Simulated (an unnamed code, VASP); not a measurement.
# Cross-check of Al19As19H30 (H-capped AlAs nanowire along [111]) between VASP and the unnamed code

Wanted: the spread between two codes on one cell, functional and k mesh. The cell is taken from a series of runs on this material, whose earlier steps may have relaxed, scaled, displaced or heated it; both programs get it as it stands.

Main program and level: unnamed code; plane waves, with VASP 6.6.1 beside it; PBE.

## 1. Starting point

The cell holds 68 atoms: 19 Al, 19 As and 30 H. Cell: a = 19.586 Å, b = 21.167 Å, c = 9.805 Å, α = 90.0°, β = 90.0°, γ = 90.0°. It derives from AlAs (zinc-blende). As first built, before any earlier steps moved the atoms or strained the cell (in the runner's words): diamond section of size parameter 6.53 A cut from zinc-blende AlAs (a = 5.661 A) along [111], 1 periods, broken bonds capped with H. Vacuum lies along a and b. The structure's axis is c.

## 2. The unnamed code: single point, PBE

The unnamed code runs on its PAW soft_1 files.

A single point takes one fixed geometry, so differences don't come from the geometry; what else differs is listed under the comparison.

input.yaml reads:

```yaml
crystal:
  lattice:
    - [19.58599, 0.0, 0.0]
    - [0.0, 21.16708, 0.0]
    - [0.0, 0.0, 9.80514]
  atoms:
    - { symbol: Al, position: [0.39523, 0.33079, 0.99371] }
    - { symbol: As, position: [0.40159, 0.33765, 0.2483] }
    - { symbol: Al, position: [0.39773, 0.44681, 0.34249] }
    - { symbol: As, position: [0.39398, 0.44476, 0.592] }
    - { symbol: Al, position: [0.28528, 0.38698, 0.65486] }
    - { symbol: As, position: [0.29673, 0.39286, 0.90939] }
    - { symbol: Al, position: [0.39252, 0.67056, 0.99366] }
    - { symbol: As, position: [0.39583, 0.66196, 0.24818] }
    - { symbol: Al, position: [0.28788, 0.50283, 0.99362] }
    - { symbol: As, position: [0.29755, 0.50449, 0.24809] }
    - { symbol: Al, position: [0.28563, 0.61585, 0.32648] }
    - { symbol: As, position: [0.29769, 0.60871, 0.58046] }
    - { symbol: Al, position: [0.40087, 0.55421, 0.67646] }
    - { symbol: As, position: [0.39567, 0.55708, 0.92599] }
    - { symbol: Al, position: [0.60438, 0.33078, 0.99382] }
    - { symbol: As, position: [0.598, 0.33763, 0.24834] }
    - { symbol: Al, position: [0.60196, 0.44678, 0.34256] }
    - { symbol: As, position: [0.60591, 0.44481, 0.59205] }
    - { symbol: Al, position: [0.49978, 0.27241, 0.32709] }
    - { symbol: As, position: [0.50045, 0.2857, 0.58104] }
    - { symbol: Al, position: [0.49995, 0.39572, 0.67652] }
    - { symbol: As, position: [0.49981, 0.39012, 0.92609] }
    - { symbol: Al, position: [0.60721, 0.67051, 0.9937] }
    - { symbol: As, position: [0.60397, 0.66192, 0.2482] }
    - { symbol: Al, position: [0.49985, 0.50142, 0.00281] }
    - { symbol: As, position: [0.49986, 0.50136, 0.25442] }
    - { symbol: Al, position: [0.49989, 0.61047, 0.34248] }
    - { symbol: As, position: [0.49982, 0.61452, 0.59198] }
    - { symbol: Al, position: [0.50162, 0.73053, 0.65484] }
    - { symbol: As, position: [0.49989, 0.71841, 0.90935] }
    - { symbol: Al, position: [0.59882, 0.55425, 0.6765] }
    - { symbol: As, position: [0.60405, 0.55702, 0.92605] }
    - { symbol: Al, position: [0.71346, 0.38522, 0.65503] }
    - { symbol: As, position: [0.70291, 0.39278, 0.90952] }
    - { symbol: Al, position: [0.71181, 0.50278, 0.99373] }
    - { symbol: As, position: [0.70217, 0.50446, 0.24827] }
    - { symbol: Al, position: [0.71413, 0.61582, 0.32677] }
    - { symbol: As, position: [0.70132, 0.60993, 0.58074] }
    - { symbol: H, position: [0.39594, 0.25935, 0.94212] }
    - { symbol: H, position: [0.33898, 0.30456, 0.30588] }
    - { symbol: H, position: [0.2938, 0.31572, 0.60256] }
    - { symbol: H, position: [0.22318, 0.43006, 0.60332] }
    - { symbol: H, position: [0.23452, 0.35971, 0.96898] }
    - { symbol: H, position: [0.32531, 0.70581, 0.94232] }
    - { symbol: H, position: [0.39607, 0.72867, 0.30581] }
    - { symbol: H, position: [0.22134, 0.53911, 0.94216] }
    - { symbol: H, position: [0.23522, 0.47095, 0.30571] }
    - { symbol: H, position: [0.21854, 0.65179, 0.2789] }
    - { symbol: H, position: [0.23415, 0.57921, 0.64152] }
    - { symbol: H, position: [0.29128, 0.6737, 0.64404] }
    - { symbol: H, position: [0.60353, 0.25933, 0.94228] }
    - { symbol: H, position: [0.66057, 0.30451, 0.30603] }
    - { symbol: H, position: [0.4997, 0.20067, 0.27949] }
    - { symbol: H, position: [0.44283, 0.24812, 0.64477] }
    - { symbol: H, position: [0.55991, 0.2496, 0.64197] }
    - { symbol: H, position: [0.67445, 0.70564, 0.94219] }
    - { symbol: H, position: [0.60363, 0.72861, 0.30591] }
    - { symbol: H, position: [0.43173, 0.76062, 0.60041] }
    - { symbol: H, position: [0.57398, 0.7574, 0.60539] }
    - { symbol: H, position: [0.50001, 0.78483, 0.96897] }
    - { symbol: H, position: [0.70229, 0.31379, 0.60573] }
    - { symbol: H, position: [0.77668, 0.42602, 0.6006] }
    - { symbol: H, position: [0.76499, 0.35948, 0.96928] }
    - { symbol: H, position: [0.77839, 0.53897, 0.94221] }
    - { symbol: H, position: [0.76449, 0.47087, 0.30582] }
    - { symbol: H, position: [0.78135, 0.65155, 0.27914] }
    - { symbol: H, position: [0.76544, 0.58298, 0.64477] }
    - { symbol: H, position: [0.70505, 0.67573, 0.64121] }
kpoints:
  mp_grid: { grid: [1, 1, 2] }
hamiltonian:
  xc: pbe
  pseudopotentials: { kind: paw, paw: { folder: soft_1 } }
scf:
  occupations: { method: fermi_dirac, width: 0.025 }
output:
  forces: true
  populations: true
  dos:
    method: { smearing: { sigma: 0.08 } }
    de: 0.1
    projected:
      site_lists:
        Al: [Al]
        As: [As]
        H: [H]
        wire: [0, 1, 2, 3, 4, 5, 6, 7, 8, 9, 10, 11, 12, 13, 14, 15, 16, 17, 18, 19, 20, 21, 22, 23, 24, 25, 26, 27, 28, 29, 30, 31, 32, 33, 34, 35, 36, 37]
        hydrogen: [38, 39, 40, 41, 42, 43, 44, 45, 46, 47, 48, 49, 50, 51, 52, 53, 54, 55, 56, 57, 58, 59, 60, 61, 62, 63, 64, 65, 66, 67]
  eigenvalues: true
  write_density: true
  write_potential: true
  volumetric_format: npy
```

Command:

```bash
> dft run input.yaml --threads 16 --pin off --max-ram 31232MiB --backend cpu --events-out ev --progress --plain --runs-dir out
```

Numbers of over 12 decimals in the logs are rounded to 6 here.

The log of the run:

```text
Engine: dft, aarch64-unknown-linux-gnu
Pseudopotentials: kind: paw
Pseudopotential: Al, paw, valence charge 3, recommended cutoff 420 eV (normal), soft_1/Al.paw
Pseudopotential: As, paw, valence charge 15, recommended cutoff 420 eV (normal), soft_1/As.paw
Pseudopotential: H, paw, valence charge 1, recommended cutoff 420 eV (normal), soft_1/H.paw
Functional definition: PBE
  parameter kappa = 0.804
  parameter beta = 0.066725
  exchange = pbe_x(kappa = kappa, mu = beta*pi^2/3)
  correlation = pbe_c(beta = beta)
Crystal: 68 atoms, lattice volume = 4064.997 Å³
Basis set: ecut = 420 eV, 79535 PW (Γ), exchange–correlation on 270×288×144 points (8 copies of the dense FFT grid, shifted against one another)
Bands: 254, of which v1, the nominal top of the filled ones, is band 186 counted from 1 (185 counted from 0)
Symmetry: 1 space group operations
Space group: P1 (ITA 1), of the structure as read, at distance tolerance 1.6e-4 Å
k-points: 2
Non-local potential: Al, projectors of the file, l = 0: 2, l = 1: 2, l = 2: 1
Non-local potential: As, projectors of the file, l = 0: 2, l = 1: 2, l = 2: 3, l = 3: 1
Non-local potential: H, projectors of the file, l = 0: 2, l = 1: 1
PAW form: soft (Blöchl's): semilocal exchange-correlation on the pseudo side does not see the compensation charge
PAW one-centre angular grid: Al, 110 points (default); XC on 64 Gauss nodes
PAW one-centre angular grid: As, 590 points (default); XC on 64 Gauss nodes
PAW one-centre angular grid: H, 110 points (default); XC on 64 Gauss nodes
Initial density: superposition of atomic densities (neutral atoms: chi_scale 0, normalization atom)
Initial wavefunctions: pseudopotential atomic-orbital guess
Functional: x = pbe(κ = 0.804, μ = 0.219515), c = pbe(β = 0.066725)
SCF iter   1: F=—  HF=-102975.219034 eV  |F-HF|=—  |Δ(HF+E_count)|=         —  Δρ=3.07e-2  dr2=4.02e1  ethr=3.10e-3  ⟨swp⟩=7.0  Hψ=2265  notcnv=0  defer=17
preconditioner: auto → Resta (q_TF=auto, 1.831 Å⁻¹)  ε∞=1.7  [insulator: Δε(μ)=2.978 eV  Ē_g=9.416 eV  σ=0.025 eV  W_gap=1.00  n_scr=410 (ndim 8)  ℏωp=7.9 eV  f_vac=0.637  D(μ)=0.00/eV (n_scr^D=0)  ε∞_Penn≈1.7  vacuum switching on, ρ_ref=6.4e-3 e/Å³]
SCF iter   2: F=—  HF=-102964.653096 eV  |F-HF|=—  |Δ(HF+E_count)|=    1.06e1  Δρ=1.28e-2  dr2=7.16e0  ethr=3.10e-3  ⟨swp⟩=3.0  Hψ=769  notcnv=0  defer=119
SCF iter   3: F=—  HF=-102962.910144 eV  |F-HF|=—  |Δ(HF+E_count)|=    1.74e0  Δρ=2.63e-3  dr2=1.07e0  ethr=1.92e-3  ⟨swp⟩=4.0  Hψ=569  notcnv=0  defer=119
SCF iter   4: F=—  HF=-102962.737645 eV  |F-HF|=—  |Δ(HF+E_count)|=   1.72e-1  Δρ=1.19e-3  dr2=1.28e-1  ethr=2.87e-4  ⟨swp⟩=3.0  Hψ=717  notcnv=0  defer=119
SCF iter   5: F=—  HF=-102962.733339 eV  |F-HF|=—  |Δ(HF+E_count)|=   4.31e-3  Δρ=4.68e-4  dr2=9.69e-3  ethr=3.44e-5  ⟨swp⟩=4.0  Hψ=676  notcnv=0  defer=119
SCF iter   6: F=—  HF=-102962.735188 eV  |F-HF|=—  |Δ(HF+E_count)|=   1.85e-3  Δρ=1.59e-4  dr2=1.07e-3  ethr=2.61e-6  ⟨swp⟩=2.0  Hψ=668  notcnv=0  defer=119
SCF iter   7: F=—  HF=-102962.736032 eV  |F-HF|=—  |Δ(HF+E_count)|=   8.44e-4  Δρ=4.58e-5  dr2=2.73e-4  ethr=2.87e-7  ⟨swp⟩=2.0  Hψ=539  notcnv=0  defer=119
SCF iter   8: F=—  HF=-102962.736060 eV  |F-HF|=—  |Δ(HF+E_count)|=   2.79e-5  Δρ=1.48e-5  dr2=9.61e-6  ethr=7.33e-8  ⟨swp⟩=2.0  Hψ=653  notcnv=0  defer=119
SCF iter   9: F=—  HF=-102962.736540 eV  |F-HF|=—  |Δ(HF+E_count)|=   4.80e-4  Δρ=4.83e-6  dr2=1.07e-6  ethr=2.58e-9  ⟨swp⟩=2.0  Hψ=772  notcnv=0  defer=119
SCF iter  10: F=—  HF=-102962.736542 eV  |F-HF|=—  |Δ(HF+E_count)|=   2.04e-6  Δρ=1.19e-6  dr2=1.53e-7  ethr=2.87e-10  ⟨swp⟩=2.0  Hψ=653  notcnv=0  defer=119
SCF iter  11: F=-102962.736542 eV  HF=-102962.736542 eV  |F-HF|=6.45e-9  |Δ(HF+E_count)|=   7.31e-8  Δρ=4.52e-7  dr2=2.31e-8  ethr=2.69e-11  ⟨swp⟩=23.5  Hψ=4378  notcnv=0
SCF 1 converged in 11 iterations: F = -102962.736542 eV  dr2 = 2.31e-8
  greatest PAW one-centre occupation: 0.999 electrons in one spin orbital (limit 2), on the As atom at site 19 (counted from 0), in its partial waves of l = 2
[...]
atom  31  Al     0.00574914     0.00523806    -0.01272664
  atom  32  As    -0.00437753    -0.00303210    -0.00139173
  atom  33  Al    -0.00548562     0.00039857    -0.00657814
  atom  34  As    -0.00408155     0.00238969    -0.00324137
  atom  35  Al     0.00092632     0.00023855    -0.00031400
  atom  36  As     0.00368896    -0.00037967    -0.00142145
  atom  37  Al     0.00258592     0.00096016     0.00523135
  atom  38  As    -0.00382494    -0.00164840     0.00602049
  atom  39  H      0.00243296    -0.00096542    -0.00003268
  atom  40  H     -0.00317994     0.00028103     0.00113802
  atom  41  H      0.00233224     0.00084486     0.00121762
  atom  42  H      0.00018617     0.00048502     0.00048085
  atom  43  H      0.00092705    -0.00005074     0.00362825
  atom  44  H     -0.00077610    -0.00372743    -0.00137560
  atom  45  H      0.00208148     0.00117193     0.00155314
  atom  46  H      0.00166627     0.00178989    -0.00011801
  atom  47  H      0.00052723    -0.00089722     0.00097932
  atom  48  H     -0.00019705    -0.00045154    -0.00314007
  atom  49  H      0.00242405    -0.00261912    -0.00030016
  atom  50  H      0.00608893     0.00382355     0.00048802
  atom  51  H     -0.00098612     0.00009761     0.00070201
  atom  52  H      0.00247861    -0.00049593    -0.00041548
  atom  53  H      0.00024955     0.00076701    -0.00240322
  atom  54  H     -0.00411214     0.00452512    -0.00037080
[...]
atom  61  H      0.00105956     0.00182883     0.00013448
  atom  62  H      0.00074420     0.00574798     0.00137546
  atom  63  H     -0.00131833     0.00047467     0.00291034
  atom  64  H     -0.00086038     0.00300009    -0.00138361
  atom  65  H     -0.00212113    -0.00109409     0.00076575
  atom  66  H     -0.00161658    -0.00020483    -0.00278621
  atom  67  H      0.00020114    -0.00848630     0.00009906
  atom  68  H     -0.00427576    -0.00168491     0.00050618
  max |Σ_I F_I| component: 7.92e-5 eV/Å
--- Band table (eV) ---
  k-point 0: bands = [... 182 lower, -3.6078, -3.4913, -3.4908, -3.1298, -0.5305, -0.1864, -0.1853, 0.2058, ... 64 higher]
  k-point 1: bands = [... 182 lower, -3.6604, -3.6593, -3.5779, -3.5763, -0.1088, 0.0335, 0.0340, 0.0524, ... 64 higher]
--- Löwdin populations: 68 sites ---
  site symbol       q [e]
     0     Al      2.5789
     1     As     15.1758
     2     Al      2.6204
     3     As     15.3580
     4     Al      2.5850
     5     As     15.1838
     6     Al      2.5786
     7     As     15.1759
     8     Al      2.5791
     9     As     15.1759
    10     Al      2.5480
    11     As     14.9393
    12     Al      2.6244
    13     As     15.3675
    14     Al      2.5795
    15     As     15.1758
    16     Al      2.6204
    17     As     15.3579
    18     Al      2.5483
    19     As     14.9389
    20     Al      2.6245
    21     As     15.3675
    22     Al      2.5792
    23     As     15.1757
[...]
60      H      1.1967
    61      H      1.1943
    62      H      0.9534
    63      H      1.1724
    64      H      0.9430
    65      H      1.1599
    66      H      0.9346
    67      H      0.9334
  spilling = 0.005392 (of n_electrons = 372.000000)
```

It took 25 s on 16 threads of Arm Neoverse V2, shared host; peak memory 9.7 GiB.

(Continued in part 2 of 2.)

[Lines on the potential files, build, host, timing and source positions are cut from VASP's logs without a mark.]

[Logs are printed without paths, hosts, clocks, repeated set-up lines and the standing remarks that a program may print on its own settings, such as how far it seeks lower states.]

[Hosts, paths, dates, database ids (printed as entryN), source tags and the programs' standing remarks are cut or masked in the printed files.]

[VASP runs that did not converge can be left out without a line of their own.]
